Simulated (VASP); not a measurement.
SrCl2 (fluorite) is relaxed at rising pressure, each step from the one before. Symmetry mostly holds the structure type, and other phases were not tried. The k-mesh is the same at all pressures.

```xyz
3
Lattice="0.0000 3.5196 3.5196 3.5196 0.0000 3.5196 3.5196 3.5196 0.0000" Properties=species:S:1:pos:R:3 pbc="T T T"
Sr     0.0000     0.0000     0.0000
Cl     1.7598     1.7598     1.7598
Cl     5.2794     5.2794     5.2794
```

All values below come from PBE GGA, VASP's PBE PAW potentials (set 64) (plane waves; VASP 6.6.1). Settings: 500 eV cut-off, 6×6×6 Γ-centred mesh, Gaussian smearing of 0.050 eV, potentials Sr_sv Cl.

Energy and stress use the plane-wave basis of the starting cell.

```
P (GPa)  V (Å³/atom)  H − H(0) (eV/atom)  space group  gap on the mesh (eV)  k-mesh
-------  -----------  ------------------  -----------  --------------------  ------
0              29.07               0.000        Fm-3m                  5.23   6×6×6
5              26.01               0.856        Fm-3m                  5.45   6×6×6
10             24.06               1.637        Fm-3m                  5.37   6×6×6
20             21.57               3.055        Fm-3m                  5.21   6×6×6
30                 ?                   ?        Fm-3m                  5.05   6×6×6
45                 ?                   ?        Fm-3m                  4.85   6×6×6
```

Q: Complete the blanks.

A: 
- 45, V (Å³/atom): 18.22
- 45, H − H(0) (eV/atom): 6.129
- 30, V (Å³/atom): 19.94
- 30, H − H(0) (eV/atom): 4.348

Pressures at which the relaxation failed are left out.

The compound is SrCl2 in the fluorite structure.
